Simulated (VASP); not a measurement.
# LaN (Pm-3m) in VASP: a series of runs

LaN is run at these levels: r2SCAN; tasks: single point.

Everything below comes from runs of VASP 6.6.1. Logs are shortened: lines on timing, memory, paths and dates and some standing lists are left out, and cuts for length are marked.

## Step 1: The cell of the first run

Symmetry: Pm-3m, No. 221, cubic system. Conventional cell: a = 3.228 Å, b = 3.228 Å, c = 3.228 Å, α = 90.00°, β = 90.00°, γ = 90.00°. Within 3.7 Å of La (site symmetry m-3m) lie 8 N at 2.80 Å and 6 La at 3.23 Å. Within 3.7 Å of N (site symmetry m-3m) lie 8 La at 2.80 Å and 6 N at 3.23 Å.

## Step 2: Single point, r2SCAN (16.82 Å³/atom)

POSCAR

```
LaN
1.0
    3.2282117324      0.0000000000      0.0000000000
    0.0000000000      3.2282117324      0.0000000000
    0.0000000000      0.0000000000      3.2282117324
La N
1 1
Direct
    0.0000000000      0.0000000000      0.0000000000
    0.5000000000      0.5000000000      0.5000000000
```

INCAR.step1

```
SYSTEM = LaN
PREC = Accurate
ENCUT = 660
ISMEAR = -1
SIGMA = 0.02
LREAL = .FALSE.
LASPH = .TRUE.
NELM = 200
NBANDS = 15
GGA = PE
ALGO = Normal
EDIFF = 1E-5
LWAVE = .TRUE.
LCHARG = .FALSE.
GGA_COMPAT = .FALSE.
LMAXMIX = 6
```

INCAR.step2

```
SYSTEM = LaN
PREC = Accurate
ENCUT = 660
EDIFF = 1E-6
ISMEAR = -1
SIGMA = 0.02
LREAL = .FALSE.
LASPH = .TRUE.
NELM = 200
ALGO = Normal
ISIF = 2
LWAVE = .FALSE.
LCHARG = .FALSE.
METAGGA = R2SCAN
LMIXTAU = .TRUE.
NBANDS = 15
ISTART = 1
GGA_COMPAT = .FALSE.
LMAXMIX = 6
```

KPOINTS

```
Automatic mesh
0
G
  6 6 6
  0 0 0
```

Potentials or basis: VASP PAW PBE potentials, release 64 (La, N).

On the command line:

```bash
> cat potpaw_PBE.64/La/POTCAR potpaw_PBE.64/N/POTCAR > POTCAR
> cp INCAR.step1 INCAR
> mpirun -np 1 vasp_std > vasp.out
> cp INCAR.step2 INCAR
> mpirun -np 1 vasp_std > vasp.out
```

OUTCAR:

```text
SYSTEM = LaN
   PREC = Accurate
   ENCUT = 660
   EDIFF = 1E-6
   ISMEAR = -1
   LREAL = .FALSE.
   LASPH = .TRUE.
   NELM = 200
   ISIF = 2
   METAGGA = R2SCAN
   ISTART = 1

 ion  position               nearest neighbor table
   1  0.000  0.000  0.000-
   2  0.500  0.500  0.500-

  LATTYP: Found a simple cubic cell.
 ALAT       =     3.2282117324

  Lattice vectors:

 A1 = (   3.2282117324,   0.0000000000,   0.0000000000)
 A2 = (   0.0000000000,   3.2282117324,   0.0000000000)
 A3 = (   0.0000000000,   0.0000000000,   3.2282117324)

Analysis of symmetry for initial positions (statically):
=====================================================================
 Subroutine PRICEL returns:
 Original cell was already a primitive cell.

 Routine SETGRP: Setting up the symmetry group for a
 simple cubic supercell.

 Subroutine GETGRP returns: Found 48 space group operations
 (whereof 48 operations were pure point group operations)
 out of a pool of 48 trial point group operations.

The static configuration has the point symmetry O_h .

Analysis of symmetry for dynamics (positions and initial velocities):
=====================================================================
 Subroutine PRICEL returns:
 Original cell was already a primitive cell.

 Routine SETGRP: Setting up the symmetry group for a
 simple cubic supercell.

 Subroutine GETGRP returns: Found 48 space group operations
 (whereof 48 operations were pure point group operations)
 out of a pool of 48 trial point group operations.

The dynamic configuration has the point symmetry O_h .

 Subroutine INISYM returns: Found 48 space group operations
 (whereof 48 operations are pure point group operations),
 and found     1 'primitive' translations

----------------------------------------------------------------------------------------

                                     Primitive cell

  volume of cell :      33.6423

  direct lattice vectors                    reciprocal lattice vectors
     3.228211732  0.000000000  0.000000000     0.309769025  0.000000000  0.000000000
     0.000000000  3.228211732  0.000000000     0.000000000  0.309769025  0.000000000
     0.000000000  0.000000000  3.228211732     0.000000000  0.000000000  0.309769025

  length of vectors
     3.228211732  3.228211732  3.228211732     0.309769025  0.309769025  0.309769025

  position of ions in fractional coordinates (direct lattice)
     0.000000000  0.000000000  0.000000000
     0.500000000  0.500000000  0.500000000

  ion indices of the primitive-cell ions
   primitive index   ion index
                 1           1
                 2           2

----------------------------------------------------------------------------------------

 KPOINTS: Automatic mesh

Automatic generation of k-mesh.
 Grid dimensions read from file:
 generate k-points for:    6    6    6

 Generating k-lattice:

  Cartesian coordinates                     Fractional coordinates (reciprocal lattice)
     0.051628171  0.000000000  0.000000000     0.166666667  0.000000000  0.000000000
     0.000000000  0.051628171  0.000000000     0.000000000  0.166666667  0.000000000
     0.000000000  0.000000000  0.051628171     0.000000000  0.000000000  0.166666667

  Length of vectors
     0.051628171  0.051628171  0.051628171

  Shift w.r.t. Gamma in fractional coordinates (k-lattice)
     0.000000000  0.000000000  0.000000000

 Subroutine IBZKPT returns following result:
 ===========================================

 Found     20 irreducible k-points:

 Following reciprocal coordinates:
            Coordinates               Weight
  0.000000  0.000000  0.000000      1.000000
  0.166667  0.000000  0.000000      6.000000
  0.333333  0.000000  0.000000      6.000000
  0.500000  0.000000  0.000000      3.000000
  0.166667  0.166667  0.000000     12.000000
  0.333333  0.166667  0.000000     24.000000
[... 12 lines left out ...]
  0.500000  0.500000  0.333333      6.000000
  0.500000  0.500000  0.500000      1.000000
   k-points           NKPTS =     20   k-points in BZ     NKDIM =     20   number of bands    NBANDS=     15
   number of dos      NEDOS =    301   number of ions     NIONS =      2
   total plane-waves  NPLWV =  21952
   dimension x,y,z NGX =    28 NGY =   28 NGZ =   28
   dimension x,y,z NGXF=    56 NGYF=   56 NGZF=   56
   ions per type =               1   1
   NGX,Y,Z   is equivalent  to a cutoff of  14.42, 14.42, 14.42 a.u.
   NGXF,Y,Z  is equivalent  to a cutoff of  28.84, 28.84, 28.84 a.u.
 SYSTEM =  LaN
   PREC   = accura    normal or accurate (medium, high low for compatibility)
   ISTART =      1    job   : 0-new  1-cont  2-samecut
   ICHARG =      0    charge: 1-file 2-atom 10-const
   ISPIN  =      1    spin polarized calculation?
   LNONCOLLINEAR =      F non collinear calculations
   LSORBIT =      F    spin-orbit coupling
   LASPH  =      T    aspherical Exc in radial PAW
   ENCUT  =  660.0 eV  48.51 Ry    6.96 a.u.   6.76  6.76  6.76*2*pi/ulx,y,z
   NELM   =    200;   NELMIN=  2; NELMDL=  0     # of ELM steps
   EDIFF  = 0.1E-05   stopping-criterion for ELM
   LREAL  =      F    real-space projection
[... 7 lines left out ...]
   TEBEG  =    0.0;   TEEND  =   0.0 temperature during run
   PSTRESS=    0.0 pullay stress
   NELECT =      16.0000    total number of electrons
   NUPDOWN=      -1.0000    fix difference up-down
   EMIN   =  10.00;   EMAX   =-10.00  energy-range for DOS
   EFERMI =   0.00;   METHOD = LEGACY
   ISMEAR =    -1;   SIGMA  =   0.02  broadening in eV -4-tet -1-fermi 0-gaus
   EFERMI_NEDOS =   21; number of points for ismear=-14 and -15
   IALGO  =     38    algorithm
   IMIX   =      4    mixing-type and parameters
     AMIX     =   0.40;   BMIX     =  1.00
     AMIX_MAG =   1.60;   BMIX_MAG =  1.00
  volume/ion in A,a.u.               =      16.82       113.51
  Fermi-wavevector in a.u.,A,eV,Ry     =   1.277868  2.414821 22.217603  1.632948
  Thomas-Fermi vector in A             =   2.410444
   LORBIT       =      0    0 simple, 1 ext, 2 COOP (PROOUT), +10 PAW based schemes
   METAGGA = R2SCAN    functional components
   LHFCALC =     F    Hartree Fock is set to
   AEXX    =    0.0000 exact exchange contribution
   IVDW    =     0    specifies the selected vdW correction
   LEPSILON=     F    determine dielectric tensor
   LRPA    =     F    only Hartree local field effects (RPA)
 non-spin polarized calculation
  energy-cutoff  :      660.00
  volume of cell :       33.64
 maximum number of plane-waves:      1328
 NGX is ok and might be reduce to    28
   NGX = 13   NGY = 13   NGZ = 13

 number of electron      16.0000002 magnetization

 Free energy of the ion-electron system (eV)
  ---------------------------------------------------
  ext. energy  EPLUGINS =         0.00000000
  ---------------------------------------------------
  free energy    TOTEN  =       -40.78389081 eV

  energy without entropy =      -40.78251848  energy(sigma->0) =      -40.78320464

 E-fermi :   9.3462     XC(G=0): -11.9244

 val. band max:        9.2967038023   @ k =   0.1667   0.0000   0.0000
 cond. band min:       9.3602600037   @ k =   0.1667   0.0000   0.0000
 fundamental gap:      0.0635562014
 Fermi energy:         9.3462319866

 k-point     1 :       0.0000    0.0000    0.0000
  band No.  band energies     occupation
      1     -24.0823      2.00000
      2      -6.1207      2.00000
      3      -6.1207      2.00000
      4      -6.1207      2.00000
      5      -3.6685      2.00000
      6       9.1589      1.99983
      7       9.1589      1.99983
      8       9.5657      0.00003
      9       9.5657      0.00003
     10       9.5657      0.00003
     11      12.7892      0.00000
     12      12.7892      0.00000
     13      12.7892      0.00000
     14      13.3532      0.00000
     15      13.6788      0.00000

 k-point     2 :       0.1667    0.0000    0.0000
  band No.  band energies     occupation
      1     -23.9996      2.00000
      2      -7.0993      2.00000
      3      -6.0456      2.00000
      4      -6.0456      2.00000
      5      -3.0462      2.00000
      6       8.3108      2.00000
      7       9.2967      1.84494
      8       9.2967      1.84494
      9       9.3603      0.66300
     10      10.5657      0.00000
     11      12.6731      0.00000
     12      12.8168      0.00000
     13      12.8168      0.00000
     14      13.3021      0.00000
     15      13.5727      0.00000

 k-point     3 :       0.3333    0.0000    0.0000
  band No.  band energies     occupation
      1     -23.8268      2.00000
      2      -8.4638      2.00000
      3      -5.8899      2.00000
      4      -5.8899      2.00000
      5      -2.2667      2.00000
      6       6.8153      2.00000
      7       8.7231      2.00000
      8       8.7231      2.00000
      9       9.8545      0.00000
     10      12.1806      0.00000
     11      12.3516      0.00000
     12      12.8761      0.00000
     13      12.8761      0.00000
     14      13.2075      0.00000
     15      13.4894      0.00000

 k-point     4 :       0.5000    0.0000    0.0000
  band No.  band energies     occupation
      1     -23.7364      2.00000
      2      -9.0255      2.00000
      3      -5.8092      2.00000
      4      -5.8092      2.00000
      5      -1.9364      2.00000
      6       6.1528      2.00000
      7       8.4273      2.00000
      8       8.4273      2.00000
      9      10.1882      0.00000
     10      12.1047      0.00000
     11      12.5089      0.00000
     12      12.9008      0.00000
     13      12.9008      0.00000
     14      13.1634      0.00000
     15      13.5031      0.00000
[... 235 lines left out ...]
 k-point    18 :       0.5000    0.3333    0.3333
  band No.  band energies     occupation
      1     -23.2709      2.00000
      2      -7.9559      2.00000
      3      -7.3490      2.00000
      4      -7.2689      2.00000
      5      -2.9078      2.00000
      6       5.8825      2.00000
      7       6.4095      2.00000
      8       7.1945      2.00000
      9      12.7034      0.00000
     10      12.8011      0.00000
     11      12.8415      0.00000
     12      13.2570      0.00000
     13      13.2889      0.00000
     14      13.3250      0.00000
     15      13.3776      0.00000

 k-point    19 :       0.5000    0.5000    0.3333
  band No.  band energies     occupation
      1     -23.1906      2.00000
      2      -7.7909      2.00000
      3      -7.7909      2.00000
      4      -7.2004      2.00000
      5      -2.9060      2.00000
      6       5.9272      2.00000
      7       5.9272      2.00000
      8       6.0488      2.00000
      9      12.8373      0.00000
     10      12.8414      0.00000
     11      12.8414      0.00000
     12      13.2572      0.00000
     13      13.3321      0.00000
     14      13.3321      0.00000
     15      13.4004      0.00000

 k-point    20 :       0.5000    0.5000    0.5000
  band No.  band energies     occupation
      1     -23.1114      2.00000
      2      -7.6723      2.00000
      3      -7.6723      2.00000
      4      -7.6723      2.00000
      5      -2.7028      2.00000
      6       5.3215      2.00000
      7       5.3215      2.00000
      8       5.3215      2.00000
      9      12.8702      0.00000
     10      12.8702      0.00000
     11      12.8702      0.00000
     12      13.2680      0.00000
     13      13.3757      0.00000
     14      13.3757      0.00000
     15      13.3757      0.00000

------------------------ aborting loop because EDIFF is reached ----------------------------------------

  FORCE on cell =-STRESS in cart. coord.  units (eV):
  Direction    XX          YY          ZZ          XY          YZ          ZX
  --------------------------------------------------------------------------------------
  -------------------------------------------------------------------------------------
  Total       -1.5243443     -1.5243443     -1.5243443      0.0000000      0.0000000     -0.0000000
  in kB      -72.5951501    -72.5951501    -72.5951501      0.0000000      0.0000000     -0.0000000
  external PRESSURE =     -72.5951501 kB  Pullay stress =       0.0000000 kB

 VOLUME and BASIS-vectors are now :
 -----------------------------------------------------------------------------
  energy-cutoff  :      660.00
  volume of cell :       33.64
      direct lattice vectors                 reciprocal lattice vectors
     3.228211732  0.000000000  0.000000000     0.309769025  0.000000000  0.000000000
     0.000000000  3.228211732  0.000000000     0.000000000  0.309769025  0.000000000
     0.000000000  0.000000000  3.228211732     0.000000000  0.000000000  0.309769025

 POSITION                                       TOTAL-FORCE (eV/Angst)
 -----------------------------------------------------------------------------------
      0.00000      0.00000      0.00000         0.000000      0.000000      0.000000
      1.61411      1.61411      1.61411         0.000000      0.000000      0.000000
 -----------------------------------------------------------------------------------
    total drift:                                0.000000      0.000000     -0.000000

  FREE ENERGIE OF THE ION-ELECTRON SYSTEM (eV)
  ---------------------------------------------------
  free  energy   TOTEN  =       -40.7838908076 eV

  energy  without entropy=      -40.7825184772  energy(sigma->0) =      -40.78320464
```

It took 65 s on 1 thread of Intel Xeon Platinum 8259CL at 2.50GHz (Skylake/Cascade Lake), shared host; peak memory 0.18 GiB.

Results:

| Quantity | Value |
| --- | --- |
| Free energy | -40.7839 eV |
| Pressure | -7.3 GPa |
| Band gap on the k mesh | zero (bands 8 and 9 overlap by 0.21 eV) |

Levels at points of the mesh, in eV from the Fermi level:
| k point | band 6 | band 7 | band 8 | band 9 | band 10 | band 11 |
| --- | --- | --- | --- | --- | --- | --- |
| (0.00, 0.00, 0.00) | -0.19 | -0.19 | 0.22 | 0.22 | 0.22 | 3.44 |
| (0.50, 0.00, 0.00) | -3.19 | -0.92 | -0.92 | 0.84 | 2.76 | 3.16 |
| (0.50, 0.50, 0.00) | -1.00 | -1.00 | -0.08 | 1.89 | 3.03 | 3.42 |
| (0.50, 0.50, 0.50) | -4.02 | -4.02 | -4.02 | 3.52 | 3.52 | 3.52 |

Caveat: the cell stands under tension; the PAW data sets were made with another functional, which shifts forces and pressure a little; spin-orbit coupling is left out, which moves the levels of the heavy elements.

## Step 3: Single point, r2SCAN

This run uses another cell than the first one, of 15.87 Å³/atom.

POSCAR

```
LaN
1.0
    3.1661152757      0.0000000000      0.0000000000
    0.0000000000      3.1661152757      0.0000000000
    0.0000000000      0.0000000000      3.1661152757
La N
1 1
Direct
    0.0000000000      0.0000000000      0.0000000000
    0.5000000000      0.5000000000      0.5000000000
```

INCAR.step1

```
  PREC = Accurate
  ENCUT = 660
  ISMEAR = -1
  SIGMA = 0.02
  LREAL = F
  LASPH = T
  NELM = 200
  NBANDS = 15
  GGA = PE
  ALGO = Normal
  EDIFF = 1E-5
  LWAVE = T
  LCHARG = F
  GGA_COMPAT = F
  LMAXMIX = 6
```

INCAR.step2

```
  PREC = Accurate
  ENCUT = 660
  EDIFF = 1E-6
  ISMEAR = -1
  SIGMA = 0.02
  LREAL = F
  LASPH = T
  NELM = 200
  ALGO = Normal
  ISIF = 2
  LWAVE = F
  LCHARG = T
  METAGGA = R2SCAN
  LMIXTAU = T
  LELF = T
  LVHAR = T
  NBANDS = 15
  ISTART = 1
  GGA_COMPAT = F
  LMAXMIX = 6
```

KPOINTS

```
Automatic mesh
0
Gamma
  8 8 8
```

Potentials or basis: VASP PAW PBE potentials, release 64 (La, N).

On the command line:

```bash
> cat potpaw_PBE.64/La/POTCAR potpaw_PBE.64/N/POTCAR > POTCAR
> cp INCAR.step1 INCAR
> mpirun -np 1 vasp_std > vasp.out
> cp INCAR.step2 INCAR
> mpirun -np 1 vasp_std > vasp.out
```

It took 96 s on 1 thread of Intel Xeon Platinum 8259CL at 2.50GHz (Skylake/Cascade Lake), shared host; peak memory 0.19 GiB.

The run converged. Its results:

```yaml
Free_energy: -40.8358 eV
Pressure: -0.4 GPa
Band_gap_on_the_k_mesh: zero (bands 8 and 9 overlap by 0.18 eV)
```

Levels at points of the mesh, in eV from the Fermi level:
| k point | band 5 | band 6 | band 7 | band 8 | band 9 | band 10 | band 11 | band 12 |
| --- | --- | --- | --- | --- | --- | --- | --- | --- |
| (0.00, 0.00, 0.00) | -13.22 | -0.35 | -0.35 | 0.17 | 0.17 | 0.17 | 3.57 | 3.57 |
| (0.50, 0.00, 0.00) | -11.22 | -3.37 | -1.11 | -1.11 | 0.77 | 2.78 | 3.29 | 3.71 |
| (0.50, 0.50, 0.00) | -13.05 | -1.07 | -1.07 | -0.24 | 1.97 | 3.20 | 3.59 | 3.59 |
| (0.50, 0.50, 0.50) | -12.24 | -4.41 | -4.41 | -4.41 | 3.69 | 3.69 | 3.69 | 4.14 |

Caveat: the PAW data sets were made with another functional, which shifts forces and pressure a little; spin-orbit coupling is left out, which moves the levels of the heavy elements.
